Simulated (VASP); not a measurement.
VASP runs on InCuS2 (space group I-42d) share one base input (PBE GGA, plane waves, VASP's PBE PAW potentials (set 64)) and change the settings named in each case.

**POSCAR**
```
InCuS2
1
   -2.8118160000     2.8118160000     5.6671150000
    2.8118160000    -2.8118160000     5.6671150000
    2.8118160000     2.8118160000    -5.6671150000
In Cu S
2 2 4
Direct
  0.5000000000   0.5000000000   0.0000000000
  0.2500000000   0.7500000000   0.5000000000
  0.7500000000   0.2500000000   0.5000000000
  0.0000000000   0.0000000000   0.0000000000
  0.8750000000   0.9038000000   0.5288000000
  0.0962000000   0.6250000000   0.9712000000
  0.3750000000   0.3462000000   0.4712000000
  0.6538000000   0.1250000000   0.0288000000
```

### INCAR
```
ALGO  =  Normal
EDIFF  =  1E-6
ENCUT  =  300
GGA  =  PE
ISIF  =  2
ISMEAR  =  0
LASPH  =  T
LCHARG  =  F
LMAXMIX  =  4
LREAL  =  F
LWAVE  =  F
NELM  =  100
PREC  =  Accurate
SIGMA  =  0.136
SYSTEM  =  InCuS2
```

### KPOINTS
```
Automatic mesh
0
Gamma
4 4 4
0 0 0
```

POTCAR, in this order: In_d Cu S (PBE.64 set). Program: vasp_std.

| change | E(σ→0) (eV/atom) | pressure (GPa) | largest force (eV/Å) | −TS (eV) |
|---|---|---|---|---|
| base run | -4.1197 | -2.40 | 0.021 | -0.0046 |
| GGA = PS | -4.4925 | (withheld) | (withheld) | (withheld) |
| GGA_COMPAT = .FALSE., LNONCOLLINEAR = .TRUE., LSORBIT = .TRUE., MAGMOM = 0.0 0.0 0.0 0.0 0.0 0.0 0.0 0.0 0.0 0.0 0.0 0.0 0.0 0.0 0.0 0.0 0.0 0.0 0.0 0.0 0.0 0.0 0.0 0.0, program vasp_ncl | -4.1296 | (withheld) | (withheld) | -0.0046 |
| KPOINTS 7×7×7 Γ-centred mesh | -4.1205 | -2.34 | 0.026 | -0.0012 |
| LDAU = .TRUE., LDAUJ = 0 0 0, LDAUL = -1 2 -1, LDAUTYPE = 2, LDAUU = 0 7.0 0 | -3.6308 | -1.78 | 0.265 | -0.0001 |

Task: Complete the blanks.

Result: 
- GGA_COMPAT = .FALSE., LNONCOLLINEAR = .TRUE., LSORBIT = .TRUE., MAGMOM = 0.0 0.0 0.0 0.0 0.0 0.0 0.0 0.0 0.0 0.0 0.0 0.0 0.0 0.0 0.0 0.0 0.0 0.0 0.0 0.0 0.0 0.0 0.0 0.0, program vasp_ncl, pressure (GPa): -2.19
- GGA_COMPAT = .FALSE., LNONCOLLINEAR = .TRUE., LSORBIT = .TRUE., MAGMOM = 0.0 0.0 0.0 0.0 0.0 0.0 0.0 0.0 0.0 0.0 0.0 0.0 0.0 0.0 0.0 0.0 0.0 0.0 0.0 0.0 0.0 0.0 0.0 0.0, program vasp_ncl, largest force (eV/Å): 0.024
- GGA = PS, pressure (GPa): -5.26
- GGA = PS, largest force (eV/Å): 0.028
- GGA = PS, −TS (eV): -0.0044

Energies of different potentials or functionals have different zeros.  Unless said otherwise, spin-orbit coupling is left out, though it shifts the bands of the heavy elements here. At 300 eV the pressure can carry a Pulay error. On the 4×4×4 mesh −TS and the largest force aren't converged: going to 7×7×7 changes −TS far more than PBEsol does, and the force by about as much as PBEsol or spin-orbit coupling does.

Left out are runs that ran out of time, are held back, or changed the cell or the kind of run, fixed moments of cells without a moment, rows past the twelfth, gaps on odd meshes, pressures of charged cells and columns that move by less than the noise.

The structure comes from a computed database's InCuS2 entry; how it stands against other phases isn't given here. The cell was not relaxed at this level, its lattice was scaled by up to 2.5 %.
